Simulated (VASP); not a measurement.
# TmN (Fm-3m) in VASP: single point with PBEsol+U

Aim: the single point of TmN with PBEsol+U.

Everything below comes from runs of VASP 6.6.1. Logs are shortened: lines on timing, memory, paths and dates and some standing lists are left out, and cuts for length are marked.

## Step 1: The cell of the first run

The structure is cubic, space group Fm-3m (No. 225). Conventional cell: a = 4.809 Å, b = 4.809 Å, c = 4.809 Å, α = 90.00°, β = 90.00°, γ = 90.00°. Within 3.2 Å of Tm (site symmetry m-3m) lie 6 N at 2.40 Å. Within 3.2 Å of N (site symmetry m-3m) lie 6 Tm at 2.40 Å.

## Step 2: Single point, PBEsol+U, collinear spin, ferromagnetic start

The input, INCAR:

```
PREC = Accurate ; ENCUT = 600
EDIFF = 1E-6 ; ISMEAR = 0
SIGMA = 0.05 ; LREAL = F
LASPH = T ; NELM = 200
ALGO = Normal ; ISIF = 2
LWAVE = F ; LCHARG = F
ISPIN = 2 ; MAGMOM = 2.06 0.08
LORBIT = 11 ; LMAXMIX = 6
LDAU = T ; LDAUTYPE = 2
LDAUL = 3 -1 ; LDAUU = 2 0
LDAUJ = 0 0 ; LDAUPRINT = 1
GGA = PS ; NBANDS = 25
GGA_COMPAT = F
```

The input, KPOINTS:

```
regular mesh
0
Gamma
  7 7 7
```

The input, POSCAR:

```
TmN
1.0
    0.0000000000      2.4044996600      2.4044996600
    2.4044996600      0.0000000000      2.4044996600
    2.4044996600      2.4044996600      0.0000000000
Tm N
1 1
Direct
    0.5000000000      0.5000000000      0.5000000000
    0.0000000000      0.0000000000      0.0000000000
```

Potentials or basis: VASP PAW PBE potentials, release 64 (Tm, N).

Started as:

```console
$ cat potpaw_PBE.64/Tm/POTCAR potpaw_PBE.64/N/POTCAR > POTCAR
$ mpirun -np 1 vasp_std > vasp.out
```

OUTCAR:

```text
PREC = Accurate
   ENCUT = 600
   EDIFF = 1E-6
   ISMEAR = 0
   LREAL = F
   LASPH = T
   NELM = 200
   ISIF = 2
   ISPIN = 2
   LORBIT = 11
   GGA = PS

 ion  position               nearest neighbor table
   1  0.500  0.500  0.500-   2 2.40   2 2.40   2 2.40   2 2.40   2 2.40   2 2.40
   2  0.000  0.000  0.000-   1 2.40   1 2.40   1 2.40   1 2.40   1 2.40   1 2.40

  LATTYP: Found a face centered cubic cell.
 ALAT       =     4.8089993200

  Lattice vectors:

 A1 = (   0.0000000000,   2.4044996600,   2.4044996600)
 A2 = (   2.4044996600,   0.0000000000,   2.4044996600)
 A3 = (   2.4044996600,   2.4044996600,   0.0000000000)

Analysis of symmetry for initial positions (statically):
=====================================================================
 Subroutine PRICEL returns:
 Original cell was already a primitive cell.

 Routine SETGRP: Setting up the symmetry group for a
 face centered cubic supercell.

 Subroutine GETGRP returns: Found 48 space group operations
 (whereof 48 operations were pure point group operations)
 out of a pool of 48 trial point group operations.

The static configuration has the point symmetry O_h .

Analysis of symmetry for dynamics (positions and initial velocities):
=====================================================================
 Subroutine PRICEL returns:
 Original cell was already a primitive cell.

 Routine SETGRP: Setting up the symmetry group for a
 face centered cubic supercell.

 Subroutine GETGRP returns: Found 48 space group operations
 (whereof 48 operations were pure point group operations)
 out of a pool of 48 trial point group operations.

The dynamic configuration has the point symmetry O_h .

Analysis of structural, dynamic, and magnetic symmetry:
=====================================================================
 Subroutine PRICEL returns:
 Original cell was already a primitive cell.

 Routine SETGRP: Setting up the symmetry group for a
 face centered cubic supercell.

 Subroutine GETGRP returns: Found 48 space group operations
 (whereof 48 operations were pure point group operations)
 out of a pool of 48 trial point group operations.

The overall configuration has the point symmetry O_h .

 Subroutine INISYM returns: Found 48 space group operations
 (whereof 48 operations are pure point group operations),
 and found     1 'primitive' translations

----------------------------------------------------------------------------------------

                                     Primitive cell

  volume of cell :      27.8038

  direct lattice vectors                    reciprocal lattice vectors
     0.000000000  2.404499660  2.404499660    -0.207943469  0.207943469  0.207943469
     2.404499660  0.000000000  2.404499660     0.207943469 -0.207943469  0.207943469
     2.404499660  2.404499660  0.000000000     0.207943469  0.207943469 -0.207943469

  length of vectors
     3.400476030  3.400476030  3.400476030     0.360168653  0.360168653  0.360168653

  position of ions in fractional coordinates (direct lattice)
     0.500000000  0.500000000  0.500000000
[... 122 lines left out ...]
  0.0000  0.9952 -0.0000  0.0000  0.0000 -0.0000  0.0000
  0.0015 -0.0000  0.9973 -0.0000 -0.0000  0.0000  0.0000
  0.0000  0.0000 -0.0000  0.9992  0.0000  0.0000  0.0000
  0.0000  0.0000 -0.0000  0.0000  0.9973 -0.0000 -0.0015
  0.0000 -0.0000  0.0000  0.0000 -0.0000  0.9961  0.0000
  0.0000  0.0000  0.0000  0.0000 -0.0015  0.0000  0.9980

spin component  2

  0.8542 -0.0000 -0.1030  0.0000 -0.0000  0.0000 -0.0000
 -0.0000  0.0032 -0.0000 -0.0000 -0.0000 -0.0000  0.0000
 -0.1030 -0.0000  0.9074 -0.0000 -0.0000  0.0000  0.0000
  0.0000 -0.0000 -0.0000  0.7744 -0.0000 -0.0000  0.0000
 -0.0000 -0.0000 -0.0000 -0.0000  0.9074  0.0000  0.1030
  0.0000 -0.0000  0.0000 -0.0000  0.0000  0.9872  0.0000
 -0.0000  0.0000  0.0000  0.0000  0.1030  0.0000  0.8542

 occupancies and eigenvectors

  o =  0.0032  v =  0.0000  0.0000  0.0000  0.0000  0.0000  0.0000  0.0000  0.0000  1.0000  0.0000  0.0000 -0.0000 -0.0000  0.0000      0.0000  0.0000  0.0000  0.0000  0.0000  0.0000  0.0000  0.0000  0.0000  0.0000  0.0000  0.0000  0.0000  0.0000
  o =  0.7744  v =  0.0000  0.0000  0.0000  0.0000  0.0000  0.0000  0.0000 -0.7906  0.0000 -0.6124  0.0000 -0.0000  0.0000 -0.0000      0.0000  0.0000  0.0000  0.0000  0.0000  0.0000  0.0000  0.0000  0.0000  0.0000  0.0000  0.0000  0.0000  0.0000
  o =  0.7744  v =  0.0000  0.0000  0.0000  0.0000  0.0000  0.0000  0.0000  0.0000 -0.0000  0.0000  0.2375 -0.5949  0.0000  0.7680      0.0000  0.0000  0.0000  0.0000  0.0000  0.0000  0.0000  0.0000  0.0000  0.0000  0.0000  0.0000  0.0000  0.0000
  o =  0.7744  v =  0.0000  0.0000  0.0000  0.0000  0.0000  0.0000  0.0000  0.0000 -0.0000 -0.0000 -0.9714 -0.1454 -0.0000  0.1877      0.0000  0.0000  0.0000  0.0000  0.0000  0.0000  0.0000  0.0000  0.0000  0.0000  0.0000  0.0000  0.0000  0.0000
  o =  0.9872  v =  0.0000  0.0000  0.0000  0.0000  0.0000  0.0000  0.0000  0.0000 -0.0000  0.0000 -0.0000 -0.0001  1.0000 -0.0001      0.0000  0.0000  0.0000  0.0000  0.0000  0.0000  0.0000  0.0000  0.0000  0.0000  0.0000  0.0000  0.0000  0.0000
  o =  0.9872  v =  0.0000  0.0000  0.0000  0.0000  0.0000  0.0000  0.0000  0.6124  0.0000 -0.7906  0.0000 -0.0000  0.0000 -0.0000      0.0000  0.0000  0.0000  0.0000  0.0000  0.0000  0.0000  0.0000  0.0000  0.0000  0.0000  0.0000  0.0000  0.0000
  o =  0.9872  v =  0.0000  0.0000  0.0000  0.0000  0.0000  0.0000  0.0000  0.0000  0.0000  0.0000 -0.0000  0.7906  0.0002  0.6124      0.0000  0.0000  0.0000  0.0000  0.0000  0.0000  0.0000  0.0000  0.0000  0.0000  0.0000  0.0000  0.0000  0.0000
  o =  0.9952  v =  0.0000  1.0000 -0.0000 -0.0000  0.0000  0.0000  0.0000  0.0000  0.0000  0.0000  0.0000  0.0000  0.0000  0.0000      0.0000  0.0000  0.0000  0.0000  0.0000  0.0000  0.0000  0.0000  0.0000  0.0000  0.0000  0.0000  0.0000  0.0000
  o =  0.9961  v = -0.6124  0.0000  0.7906  0.0000  0.0011 -0.0000  0.0009  0.0000  0.0000  0.0000  0.0000  0.0000  0.0000  0.0000      0.0000  0.0000  0.0000  0.0000  0.0000  0.0000  0.0000  0.0000  0.0000  0.0000  0.0000  0.0000  0.0000  0.0000
  o =  0.9961  v = -0.0009  0.0000  0.0011  0.0000 -0.7906  0.0003 -0.6124  0.0000  0.0000  0.0000  0.0000  0.0000  0.0000  0.0000      0.0000  0.0000  0.0000  0.0000  0.0000  0.0000  0.0000  0.0000  0.0000  0.0000  0.0000  0.0000  0.0000  0.0000
  o =  0.9961  v = -0.0000 -0.0000  0.0000 -0.0000  0.0002  1.0000  0.0002  0.0000  0.0000  0.0000  0.0000  0.0000  0.0000  0.0000      0.0000  0.0000  0.0000  0.0000  0.0000  0.0000  0.0000  0.0000  0.0000  0.0000  0.0000  0.0000  0.0000  0.0000
  o =  0.9992  v =  0.0000  0.0000 -0.0000  0.9998 -0.0119  0.0000  0.0154  0.0000  0.0000  0.0000  0.0000  0.0000  0.0000  0.0000      0.0000  0.0000  0.0000  0.0000  0.0000  0.0000  0.0000  0.0000  0.0000  0.0000  0.0000  0.0000  0.0000  0.0000
  o =  0.9992  v =  0.7906  0.0000  0.6124  0.0000 -0.0000  0.0000  0.0000  0.0000  0.0000  0.0000  0.0000  0.0000  0.0000  0.0000      0.0000  0.0000  0.0000  0.0000  0.0000  0.0000  0.0000  0.0000  0.0000  0.0000  0.0000  0.0000  0.0000  0.0000
  o =  0.9992  v =  0.0000 -0.0000  0.0000  0.0194  0.6123  0.0000 -0.7904  0.0000  0.0000  0.0000  0.0000  0.0000  0.0000  0.0000      0.0000  0.0000  0.0000  0.0000  0.0000  0.0000  0.0000  0.0000  0.0000  0.0000  0.0000  0.0000  0.0000  0.0000

 number of electron      27.9999998 magnetization       1.9053458

 Free energy of the ion-electron system (eV)
  ---------------------------------------------------
  ext. energy  EPLUGINS =         0.00000000
  ---------------------------------------------------
  free energy    TOTEN  =       -15.24345830 eV

  energy without entropy =      -15.23802225  energy(sigma->0) =      -15.24074028

 E-fermi :   2.8357     XC(G=0): -12.3896

 val. band max:        2.8331409023   @ k =  -0.2857   0.1429   0.0000
 cond. band min:       2.8668601132   @ k =   0.4286   0.2857   0.0000
 fundamental gap:      0.0337192109
 Fermi energy:         2.8356605706

 spin component 1

 k-point     1 :       0.0000    0.0000    0.0000
  band No.  band energies     occupation
      1     -46.6519      1.00000
      2     -19.3294      1.00000
      3     -19.3294      1.00000
      4     -19.3294      1.00000
      5     -10.5112      1.00000
      6      -0.3361      1.00000
[... 549 lines left out ...]
     24      20.2844      0.00000
     25      23.9851      0.00000
 Fermi energy:         2.8356605706

 spin component 2

 k-point     1 :       0.0000    0.0000    0.0000
  band No.  band energies     occupation
      1     -45.9156      1.00000
      2     -18.8050      1.00000
      3     -18.8049      1.00000
      4     -18.8049      1.00000
      5     -10.2843      1.00000
      6       1.6519      1.00000
[... 549 lines left out ...]
     24      20.4822      0.00000
     25      24.1727      0.00000

------------------------ aborting loop because EDIFF is reached ----------------------------------------

  FORCE on cell =-STRESS in cart. coord.  units (eV):
  Direction    XX          YY          ZZ          XY          YZ          ZX
  --------------------------------------------------------------------------------------
  -------------------------------------------------------------------------------------
  Total       -0.6427497     -0.6427497     -0.6427497     -0.0000000      0.0000000     -0.0000000
  in kB      -37.0380672    -37.0380672    -37.0380672     -0.0000000      0.0000000     -0.0000000
  external PRESSURE =     -37.0380672 kB  Pullay stress =       0.0000000 kB

 VOLUME and BASIS-vectors are now :
 -----------------------------------------------------------------------------
  energy-cutoff  :      600.00
  volume of cell :       27.80
      direct lattice vectors                 reciprocal lattice vectors
     0.000000000  2.404499660  2.404499660    -0.207943469  0.207943469  0.207943469
     2.404499660  0.000000000  2.404499660     0.207943469 -0.207943469  0.207943469
     2.404499660  2.404499660  0.000000000     0.207943469  0.207943469 -0.207943469

 POSITION                                       TOTAL-FORCE (eV/Angst)
 -----------------------------------------------------------------------------------
      2.40450      2.40450      2.40450         0.000000     -0.000000     -0.000000
      0.00000      0.00000      0.00000        -0.000000      0.000000      0.000000
 -----------------------------------------------------------------------------------
    total drift:                                0.000000      0.000000      0.000000

  FREE ENERGIE OF THE ION-ELECTRON SYSTEM (eV)
  ---------------------------------------------------
  free  energy   TOTEN  =       -15.2434583010 eV

  energy  without entropy=      -15.2380222507  energy(sigma->0) =      -15.24074028

 total charge

# of ion       s       p       d       f       tot
--------------------------------------------------
    1        2.142   6.082   0.630  12.257  21.110
    2        1.242   2.375   0.000   0.000   3.617
--------------------------------------------------
tot          3.383   8.457   0.630  12.257  24.727

 magnetization (x)

# of ion       s       p       d       f       tot
--------------------------------------------------
    1        0.002  -0.007   0.020   1.692   1.707
    2        0.004   0.120   0.000   0.000   0.124
--------------------------------------------------
tot          0.006   0.113   0.020   1.692   1.831
```

Run time: 83 s. Hardware: 1 thread of Intel Xeon 8481C, shared host; peak memory 0.2 GiB.

What came out:

```
Free energy                                           : -15.2435 eV
Pressure                                              : -3.7 GPa
Net moment                                            : 1.91 μB per cell
Site moments                                          : Tm +1.71; N +0.12 μB
Valence electrons inside the program's atomic spheres : Tm 21.11; N 3.62
```

Eigenvalues of the final occupation matrices:
```
    site  spin  trace                         eigenvalues
site 1 f     1   6.98  1.00 1.00 1.00 1.00 1.00 1.00 1.00
site 1 f     2   5.29  0.00 0.77 0.77 0.77 0.99 0.99 0.99
```

Caveat: the magnetic or orbital state may not be the lowest; the cell stands under tension; the PAW data sets were made with another functional, which shifts forces and pressure a little; spin-orbit coupling is left out, which moves the levels of the heavy elements. The state reached can hang on the start; a lower one may exist.
